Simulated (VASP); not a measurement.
Computed with PBE GGA with D3 dispersion (zero damping), VASP's PBE PAW potentials (set 64) (plane waves; VASP).

VASP input:

File KPOINTS:
```
Automatic
0
G
  12 12 12
0 0 0
```

INCAR:
```
ALGO = Normal
EDIFF = 1E-6
EDIFFG = -0.01
ENCUT = 520
GGA = PE
IBRION = 2
ISIF = 3
ISMEAR = 1
IVDW = 11
LASPH = .True.
LCHARG = .False.
LMAXMIX = 6
LREAL = .False.
LWAVE = .False.
NELM = 100
NSW = 60
PREC = Accurate
SIGMA = 0.1
SYSTEM = GdN
```

POSCAR:
```
GdN
1.0
  0.0000000000   2.4695410556   2.4695410556
  2.4695410556   0.0000000000   2.4695410556
  2.4695410556   2.4695410556   0.0000000000
Gd N
1 1
Cart
  0.0000000000   0.0000000000   0.0000000000
  2.4695410556   2.4695410556   2.4695410556
```

POTCAR, in this order: Gd_3 N (PBE.64 set). Program: vasp_std.

Output of the run:

OUTCAR:
```
 ion  position               nearest neighbor table
   1  0.000  0.000  0.000-   2 2.47   2 2.47   2 2.47   2 2.47   2 2.47   2 2.47
   2  0.500  0.500  0.500-   1 2.47   1 2.47   1 2.47   1 2.47   1 2.47   1 2.47
  LATTYP: Found a face centered cubic cell.
 ALAT       =     4.9390821112
 Subroutine PRICEL returns:
 Original cell was already a primitive cell.
 Subroutine GETGRP returns: Found 48 space group operations
The static configuration has the point symmetry O_h .
The dynamic configuration has the point symmetry O_h .
 Subroutine INISYM returns: Found 48 space group operations
 Subroutine IBZKPT returns following result:
 Found     72 irreducible k-points:

 Following reciprocal coordinates:
            Coordinates               Weight
  0.000000  0.000000  0.000000      1.000000
  0.083333  0.000000  0.000000      8.000000
  0.166667  0.000000  0.000000      8.000000
  0.250000  0.000000  0.000000      8.000000
  0.333333  0.000000  0.000000      8.000000
  0.416667  0.000000  0.000000      8.000000
  0.500000  0.000000  0.000000      4.000000
  0.083333  0.083333  0.000000      6.000000
  0.166667  0.083333  0.000000     24.000000
  0.250000  0.083333  0.000000     24.000000
  0.333333  0.083333  0.000000     24.000000
  0.416667  0.083333  0.000000     24.000000
  0.500000  0.083333  0.000000     24.000000
 -0.416667  0.083333  0.000000     24.000000
 -0.333333  0.083333  0.000000     24.000000
 -0.250000  0.083333  0.000000     24.000000
 -0.166667  0.083333  0.000000     24.000000
 -0.083333  0.083333  0.000000     12.000000
  0.166667  0.166667  0.000000      6.000000
  0.250000  0.166667  0.000000     24.000000
  0.333333  0.166667  0.000000     24.000000
  0.416667  0.166667  0.000000     24.000000
  0.500000  0.166667  0.000000     24.000000
 -0.416667  0.166667  0.000000     24.000000
...
```

OSZICAR:
```
       N       E                     dE             d eps       ncg     rms          rms(c)
DAV:   1     0.449878411098E+02    0.44988E+02   -0.68185E+03  1584   0.118E+03
DAV:   2    -0.156650116151E+02   -0.60653E+02   -0.57067E+02  2230   0.234E+02
DAV:   3    -0.184503518582E+02   -0.27853E+01   -0.27448E+01  2112   0.415E+01
DAV:   4    -0.184812444372E+02   -0.30893E-01   -0.30945E-01  2050   0.410E+00
DAV:   5    -0.184817512598E+02   -0.50682E-03   -0.50653E-03  2079   0.429E-01    0.282E+01
DAV:   6    -0.163369426058E+02    0.21448E+01   -0.18985E+01  1863   0.268E+01    0.256E+01
DAV:   7    -0.161567311070E+02    0.18021E+00   -0.14206E+00  1816   0.793E+00    0.175E+01
DAV:   8    -0.161598263646E+02   -0.30953E-02   -0.11912E-01  1776   0.360E+00    0.567E+00
DAV:   9    -0.161551196099E+02    0.47068E-02   -0.17542E-02  1961   0.101E+00    0.465E-01
DAV:  10    -0.161553283379E+02   -0.20873E-03   -0.51596E-04  2080   0.225E-01    0.311E-01
DAV:  11    -0.161553241571E+02    0.41809E-05   -0.55610E-05  1987   0.639E-02    0.244E-02
DAV:  12    -0.161553244498E+02   -0.29272E-06   -0.28789E-06  1947   0.187E-02
   1 F= -.16754655E+02 E0= -.16754684E+02  d E =-.167547E+02
```

### OUTCAR
```
------------------------ aborting loop because EDIFF is reached ----------------------------------------
 Edisp (eV)   -0.59933
  FORCE on cell =-STRESS in cart. coord.  units (eV):
  Direction    XX          YY          ZZ          XY          YZ          ZX
  --------------------------------------------------------------------------------------
  Total      -0.00794    -0.00794    -0.00794     0.00000     0.00000    -0.00000
  in kB      -0.42228    -0.42228    -0.42228     0.00000     0.00000    -0.00000
  external pressure =       -0.42 kB  Pullay stress =        0.00 kB
  volume of cell :       30.12
      direct lattice vectors                 reciprocal lattice vectors
     0.000000000  2.469541056  2.469541056    -0.202466770  0.202466770  0.202466770
     2.469541056  0.000000000  2.469541056     0.202466770 -0.202466770  0.202466770
     2.469541056  2.469541056  0.000000000     0.202466770  0.202466770 -0.202466770
 POSITION                                       TOTAL-FORCE (eV/Angst)
 -----------------------------------------------------------------------------------
      0.00000      0.00000      0.00000        -0.000000     -0.000000      0.000000
      2.46954      2.46954      2.46954         0.000000      0.000000     -0.000000
 -----------------------------------------------------------------------------------
    total drift:                                0.000000      0.000000      0.000000
  FREE ENERGIE OF THE ION-ELECTRON SYSTEM (eV)
  ---------------------------------------------------
  free  energy   TOTEN  =       -16.7546545359 eV

  energy  without entropy=      -16.7547438892  energy(sigma->0) =      -16.75468432

 reached required accuracy - stopping structural energy minimisation
```
(Selected blocks of OUTCAR.)

**OUTCAR**
```
 val. band max:        4.0602088337   @ k =   0.5000   0.5000   0.0000

 cond. band min:       4.1273029889   @ k =   0.0000   0.0000   0.0000


 Fermi energy:         4.0875514462

 k-point     1 :       0.0000    0.0000    0.0000
  band No.  band energies     occupation
      1     -15.5290      2.00000
      2     -15.5290      2.00000
      3     -15.5290      2.00000
      4      -8.7939      2.00000
      5       4.1273      0.38251
      6       4.1273      0.38251
      7       4.1273      0.38250
      8       7.1582      0.00000
      9       7.1582      0.00000
     10       7.1582      0.00000
     11       8.0339      0.00000

 k-point     2 :       0.0833    0.0000    0.0000
  band No.  band energies     occupation
      1     -15.6434      2.00000
      2     -15.5361      2.00000
      3     -15.5361      2.00000
      4      -8.6463      2.00000
      5       3.6550      2.00000
      6       3.8637      2.00688
      7       3.8637      2.00688
      8       7.2169      0.00000
      9       7.3441      0.00000
     10       7.3441      0.00000
     11       8.4787      0.00000

 k-point     3 :       0.1667    0.0000    0.0000
  band No.  band energies     occupation
      1     -15.9353      2.00000
      2     -15.5554      2.00000
      3     -15.5554      2.00000
      4      -8.2606      2.00000
      5       2.6748      2.00000
      6       3.2817      2.00000
      7       3.2817      2.00000
      8       7.3725      0.00000
      9       7.8523      0.00000
     10       7.8523      0.00000
     11       9.4876      0.00000

 k-point     4 :       0.2500    0.0000    0.0000
  band No.  band energies     occupation
      1     -16.2955      2.00000
      2     -15.5814      2.00000
      3     -15.5814      2.00000
      4      -7.7620      2.00000
      5       1.6485      2.00000
      6       2.6672      2.00000
      7       2.6672      2.00000
      8       7.7429      0.00000
      9       8.6128      0.00000
...
```

The 4f electrons are frozen in the core of the lanthanide potential, so the 4f levels and their magnetism are missing. The run is not spin-polarised, though GdN is a ferromagnet at low temperature. It comes out metallic: bands are partly filled at the Fermi energy, so the printed "val. band max" and "cond. band min" do not bound a gap.

The compound is GdN in the rock salt structure. It was relaxed first. The start is the result of an earlier pass.
